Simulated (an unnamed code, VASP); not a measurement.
# MoP2S2: VASP beside the unnamed code

Wanted: the spread between two codes on one cell, functional and k mesh. The cell is generated by rule, not measured, and may not be a known phase. The two relaxations start from unlike cells of this crystal (the structure described is the unnamed code's start), so only their ends are compared.

Method: plane waves, with VASP 6.6.1 beside it; PBEsol with D3(BJ), in the unnamed code.

The structure was built from a prototype and need not be the compound's stable phase.

## Step 1: Starting point

The structure is trigonal, space group P3m1 (No. 156). The conventional cell has a = 3.232 Å, b = 3.232 Å, c = 10.830 Å, α = 90.00°, β = 90.00°, γ = 120.00°. Mo has 6 S at 2.44 Å nearest. Nearest to S lie 3 Mo at 2.44 Å. S has 3 Mo at 2.44 Å nearest. Nearest to P lie 3 P at 2.24 Å. Nearest to P lie 3 P at 2.24 Å. Farther neighbours and most contacts between anions are not listed.

Structure file:

```cif
data_structure
_symmetry_space_group_name_H-M 'P 1'
_symmetry_Int_Tables_number 1
_cell_length_a 3.2325
_cell_length_b 3.2325
_cell_length_c 10.8300
_cell_angle_alpha 90.000
_cell_angle_beta 90.000
_cell_angle_gamma 120.000
_cell_volume 98.00
loop_
_atom_site_label
_atom_site_type_symbol
_atom_site_fract_x
_atom_site_fract_y
_atom_site_fract_z
_atom_site_occupancy
Mo1 Mo 0.33333 0.66667 0.29732 1
S2 S 0.66667 0.33333 0.44229 1
S3 S 0.66667 0.33333 0.15235 1
P4 P 0.00000 0.00000 0.84765 1
P5 P 0.33333 0.66667 0.73315 1
```

## Step 2: unnamed code: relaxation of cell and atoms, PBEsol with D3(BJ)

The unnamed code runs on its PAW soft_1 files.

The relaxed volume is the usual yardstick between codes: in a stiff, nearly cubic crystal its relative difference is about their pressure difference at one cell divided by the bulk modulus.

input.yaml reads:

```yaml
crystal:
  lattice:
    - [3.2325, 0.0, 0.0]
    - [-1.61625, 2.7994271177, 0.0]
    - [0.0, 0.0, 10.8299999997]
  atoms:
    - { symbol: Mo, position: [0.3333333333, 0.6666666667, 0.297322253] }
    - { symbol: S, position: [0.6666666667, 0.3333333333, 0.4422899353] }
    - { symbol: S, position: [0.6666666667, 0.3333333333, 0.1523545706] }
    - { symbol: P, position: [0.0, 0.0, 0.8476454294] }
    - { symbol: P, position: [0.3333333333, 0.6666666667, 0.733148661] }
kpoints:
  mp_grid: { grid: [9, 9, 2] }
hamiltonian:
  xc: pbesol
  dispersion: d3bj
  pseudopotentials: { kind: paw, paw: { folder: soft_1 }, xc_functional: pbe }
scf:
  occupations: { method: fermi_dirac, width: 0.02 }
relax:
  f_tol: 0.01
  max_steps: 100
  cell: {}
```

The run is started by

```
$ dft run input.yaml --threads 3 --pin off --max-ram 92160MiB --backend cuda --events-out ev --progress --plain --runs-dir out --devices 1 --max-vram 13GiB
```

Numbers of over 12 decimals in the logs are rounded to 6 here.

Log:

```text
GPUs: using 1 of 1 available (devices: 1).
Engine: dft, x86_64-unknown-linux-gnu
Pseudopotentials: kind: paw
Pseudopotential: Mo, paw, valence charge 14, recommended cutoff 420 eV (normal), soft_1/Mo.paw
Pseudopotential: S, paw, valence charge 6, recommended cutoff 420 eV (normal), soft_1/S.paw
Pseudopotential: P, paw, valence charge 5, recommended cutoff 420 eV (normal), soft_1/P.paw
Functional definition: PBEsol
  exchange = pbesol_x
  correlation = pbesol_c
device memory: the entry about to start is reckoned to put 1.0 GiB on a device that reports 44.2 GiB free (of which the cap on the GPU budget leaves the run 13.0 GiB)
GPU FFT provider: cuFFT
GPU libraries: cuBLAS 13.8.2, cuFFT 12.4.0, cuSOLVER 12.3.4
Crystal: 5 atoms, lattice volume = 98.002 Å³
Basis set: ecut = 420 eV, 1933 PW (Γ), exchange–correlation on 48×48×150 points (8 copies of the dense FFT grid, shifted against one another)
Bands: 23, of which v1, the nominal top of the filled ones, is band 18 counted from 1 (17 counted from 0)
Symmetry: 6 space group operations
Space group: P3m1 (ITA 156), of the structure as read, at distance tolerance 4.6e-5 Å
k-points: 24 of 162 (time reversal used)
Non-local potential: Mo, projectors of the file, l = 0: 3, l = 1: 2, l = 2: 2, l = 3: 1
Non-local potential: S, projectors of the file, l = 0: 2, l = 1: 2, l = 2: 1
Non-local potential: P, projectors of the file, l = 0: 2, l = 1: 2, l = 2: 1
PAW form: soft (Blöchl's): semilocal exchange-correlation on the pseudo side does not see the compensation charge
PAW frozen core: Mo, regenerated for the run's functional, and the local potential with it (the file was generated under x = pbe(κ = 0.804, μ = 0.219515), c = pbe(β = 0.066725))
PAW frozen core: S, regenerated for the run's functional, and the local potential with it (the file was generated under x = pbe(κ = 0.804, μ = 0.219515), c = pbe(β = 0.066725))
PAW frozen core: P, regenerated for the run's functional, and the local potential with it (the file was generated under x = pbe(κ = 0.804, μ = 0.219515), c = pbe(β = 0.066725))
PAW one-centre angular grid: Mo, 590 points (default); XC on 64 Gauss nodes
PAW one-centre angular grid: S, 110 points (default); XC on 64 Gauss nodes
PAW one-centre angular grid: P, 110 points (default); XC on 64 Gauss nodes
Initial density: superposition of atomic densities (chi_scale 0.1, normalization cell), built separately for each of the 2 bonded fragments (scf.initial_density.interfragment_charge_transfer: auto; true builds it for the cell as a whole; a typed value also counts as a typed key of the start: scf.initial_density.chi_scale says what that changes, if anything)
Initial wavefunctions: pseudopotential atomic-orbital guess
GPU buffer pool allocated for 43200 grid points (all kernels)
GPU transforms: local potential and band sums: pruned to the plane-wave sphere, on 24×24×75
Functional: x = pbesol(κ = 0.804, μ = 0.123457), c = pbesol(β = 0.046)
SCF iter   1: F=—  HF=-8152.589603 eV  |F-HF|=—  |Δ(HF+E_count)|=         —  Δρ=5.12e-2  dr2=3.04e0  ethr=3.10e-3  ⟨swp⟩=8.7  Hψ=3557  notcnv=0
preconditioner: auto → none  [insulator: Δε(μ)=0.395 eV  Ē_g=8.211 eV  σ=0.020 eV  W_gap=1.00  n_scr=12 (ndim 8)  ℏωp=19.8 eV  f_vac=0.000  D(μ)=0.00/eV (n_scr^D=0)  ε∞_Penn≈6.8]
SCF iter   2: F=—  HF=-8151.743736 eV  |F-HF|=—  |Δ(HF+E_count)|=   8.46e-1  Δρ=2.13e-2  dr2=6.15e-1  ethr=3.10e-3  ⟨swp⟩=3.0  Hψ=1420  notcnv=0
SCF iter   3: F=—  HF=-8151.646779 eV  |F-HF|=—  |Δ(HF+E_count)|=   9.70e-2  Δρ=9.29e-3  dr2=6.17e-2  ethr=1.71e-3  ⟨swp⟩=2.7  Hψ=867  notcnv=0
SCF iter   4: F=—  HF=-8151.634298 eV  |F-HF|=—  |Δ(HF+E_count)|=   1.25e-2  Δρ=1.13e-3  dr2=8.94e-4  ethr=1.72e-4  ⟨swp⟩=2.9  Hψ=908  notcnv=0
SCF iter   5: F=—  HF=-8151.634285 eV  |F-HF|=—  |Δ(HF+E_count)|=   1.31e-5  Δρ=2.69e-4  dr2=1.99e-4  ethr=2.48e-6  ⟨swp⟩=2.9  Hψ=1261  notcnv=0
SCF iter   6: F=—  HF=-8151.634267 eV  |F-HF|=—  |Δ(HF+E_count)|=   1.85e-5  Δρ=1.38e-4  dr2=4.97e-5  ethr=5.53e-7  ⟨swp⟩=2.1  Hψ=745  notcnv=0
SCF iter   7: F=—  HF=-8151.634275 eV  |F-HF|=—  |Δ(HF+E_count)|=   8.65e-6  Δρ=4.33e-5  dr2=4.57e-6  ethr=1.38e-7  ⟨swp⟩=2.0  Hψ=671  notcnv=0
SCF iter   8: F=—  HF=-8151.634275 eV  |F-HF|=—  |Δ(HF+E_count)|=   2.36e-7  Δρ=9.35e-6  dr2=1.47e-7  ethr=1.27e-8  ⟨swp⟩=2.0  Hψ=760  notcnv=0
SCF iter   9: F=-8151.634275 eV  HF=-8151.634275 eV  |F-HF|=4.67e-9  |Δ(HF+E_count)|=   3.71e-9  Δρ=1.74e-6  dr2=6.73e-9  ethr=2.78e-10  ⟨swp⟩=5.0  Hψ=2107  notcnv=0
SCF 1 converged in 9 iterations: F = -8151.634275 eV  dr2 = 6.73e-9
  greatest PAW one-centre occupation: 0.999 electrons in one spin orbital (limit 2), on the Mo atom at site 0 (counted from 0), in its partial waves of l = 0
relax step   1: F+E_penalty+E_count = -8151.63427497 eV  Δ(F+E_penalty+E_count) = +0.000e0 eV  max|allowed force component| = 7.394e-1 eV/Å  Δτ_max = 0.0000 Å  P = -6.990 GPa  Ω = 98.002 Å³  (9 SCF iters, dr2 threshold 1.00e-7 eV, accepted)
[...]
relax step   9: F+E_penalty+E_count = -8151.87123607 eV  Δ(F+E_penalty+E_count) = -2.764e-5 eV  max|allowed force component| = 1.975e-2 eV/Å  Δτ_max = 0.0079 Å  P = -0.004 GPa  Ω = 82.368 Å³  energy of the carried Pulay correction = +1.971e-3 eV  (6 SCF iters, dr2 threshold 1.25e-8 eV, accepted)
[...]
relax step  10: F+E_penalty+E_count = -8151.87126253 eV  Δ(F+E_penalty+E_count) = -2.646e-5 eV  max|allowed force component| = 2.622e-4 eV/Å  Δτ_max = 0.0016 Å  P = +0.004 GPa  Ω = 82.307 Å³  energy of the carried Pulay correction = +1.980e-3 eV  (6 SCF iters, dr2 threshold 2.44e-8 eV, accepted)
[...]
relax step  11: F+E_penalty+E_count = -8151.86979209 eV  Δ(F+E_penalty+E_count) = +1.470e-3 eV  max|allowed force component| = 7.474e-4 eV/Å  Δτ_max = 0.0000 Å  P = -0.000 GPa  Ω = 82.307 Å³  stress off target by 1.45e-2 GPa  SCF on the basis re-selected at this cell (its energy is not comparable with the rows above)  (6 SCF iters)
basis re-selected at this cell: Δ(F+E_penalty+E_count) = +1.470e-3 eV, ΔP = -0.004 GPa vs the last step (what re-selecting the basis moved, of the pressure what is left beyond the Pulay correction that the steps carried, after the strain that the cell walked since its last selection, with what the two solves' SCF thresholds leave and, on support functions, any second-order correction that the steps lacked; it is no measure of the basis error at this ecutwfc). The dense FFT grid was sized anew with the basis: this SCF ran on 24×24×64 points, the steps before it on 24×24×75, so part of this shift can come from that change (see relax.cell in the input reference). [rest of the remark cut]
SCF converged after 6 iterations
Free energy (F): -8151.869792 eV
Harris-Foulkes:  -8151.869792 eV  (|F-HF|=9.09e-13)
Internal energy: -8151.868502 eV  (E = F + TS)
E sigma→0 (E₀):  -8151.869147 eV
Entropy (-TS):   -0.001290 eV (-0.258 meV/atom)
Fermi energy:    11.819147 eV
--- Per-component energies (eV) ---
  E_band       = -112.303602
  E_kinetic    = 774.870150
  E_local      = -2503.570510  (includes V_loc(G=0)·N_el)
  E_nonlocal   = 285.555420
  E_hartree    = 1017.814043
  E_xc         = -497.638904
  E_vxc        = -509.318233  (∫ρ·V_xc dr)
  E_paw        = -5425.231999  (= ΣΔE_a)
  E_vpaw       = -195.468480  (= ΣTr[D̂ρ^β])
  E_aug_tail   = 0.000040  (compensation charges beyond the density's cutoff)
  E_ewald      = -1802.206205
  E_disp       = -1.885927  (pairwise vdW)
  E_core_change = 0.425391  (= ΣΔE_core)
  E_smearing   = -0.001290  (= −TS)
  E_closure    = 0.000000  (closes the sum)
  Σ components = -8151.869792   (vs F -8151.869792, Δ=0.00e0)
--- Forces (eV/Å), atoms counted from 1 ---
  atom   1  Mo     0.00000000     0.00000000     0.00009931
  atom   2  S      0.00000000     0.00000000     0.00074741
  atom   3  S      0.00000000     0.00000000    -0.00067329
  atom   4  P      0.00000000     0.00000000    -0.00006990
  atom   5  P     -0.00000000    -0.00000000    -0.00010339
  max |Σ_I F_I| component: 1.44e-7 eV/Å
--- Stress (GPa, compression-positive) ---
        0.006819      -0.000000       0.000000
       -0.000000       0.006819      -0.000000
        0.000000      -0.000000      -0.014498
  P = ⅓ Tr σ = -0.0003 GPa (-0.003 kbar)
--- Band table (eV; the first three rows and the last of 24) ---
  k-point 0: bands = [... 14 lower, 9.2902, 10.1043, 10.1043, 12.1840, 12.8929, 12.8929, 13.0972, 13.0972, ... 1 higher]
  k-point 1: bands = [... 14 lower, 10.1034, 10.1034, 10.6811, 12.1806, 12.8480, 12.8480, 13.1887, 13.1887, ... 1 higher]
  k-point 2: bands = [... 14 lower, 9.1290, 9.5971, 9.6257, 11.3912, 12.7472, 12.9708, 13.1920, 13.3993, ... 1 higher]
  k-point 23: bands = [... 14 lower, 7.9487, 8.1288, 8.3017, 10.3035, 11.8431, 11.8633, 12.6508, 14.4580, ... 1 higher]
--- Relaxed structure (10 steps of the walk, 9 accepted, 1 SCFs on fresh bases) ---
  F+E_penalty+E_count = -8151.86979209 eV   max|allowed force component| = 7.474e-4 eV/Å   (the final SCF, on the basis selected at the relaxed cell)
  cell:  # Å, volume = 82.3068 Å³
    - [3.181207, -3.796409803378233e-18, 0]
    - [-1.590604, 2.755006, 0]
    - [0, 0, 9.391206]
  atoms:
    - { symbol: Mo, position: [0.333333, 0.666667, 0.292369] }
    - { symbol: S, position: [0.666667, 0.333333, 0.456746] }
    - { symbol: S, position: [0.666667, 0.333333, 0.128975] }
    - { symbol: P, position: [0, 0, 0.863282] }
    - { symbol: P, position: [0.333333, 0.666667, 0.731390] }
```

Run time: 18 s. Hardware: 1 × NVIDIA H100 80GB HBM3 (shared by up to 6 runs) with 3 threads of AMD EPYC 7R13 (Zen 3), shared host; peak memory 0.99 GiB.

In the SCF lines HF is the Harris–Foulkes energy and dr2 the Hartree energy of the density residual, in eV; the loop may stop once dr2 is under the threshold and the program's other checks hold. Hψ counts applications of the Hamiltonian.

(Continued in part 2 of 2.)

[Lines on the potential files, build, host, timing and source positions are cut from VASP's logs without a mark.]

[Logs are printed without paths, hosts, clocks, repeated set-up lines and the standing remarks that a program may print on its own settings, such as how far it seeks lower states.]

[Hosts, paths, dates, database ids (printed as entryN), source tags and the programs' standing remarks are cut or masked in the printed files.]

[VASP runs that did not converge can be left out without a line of their own.]
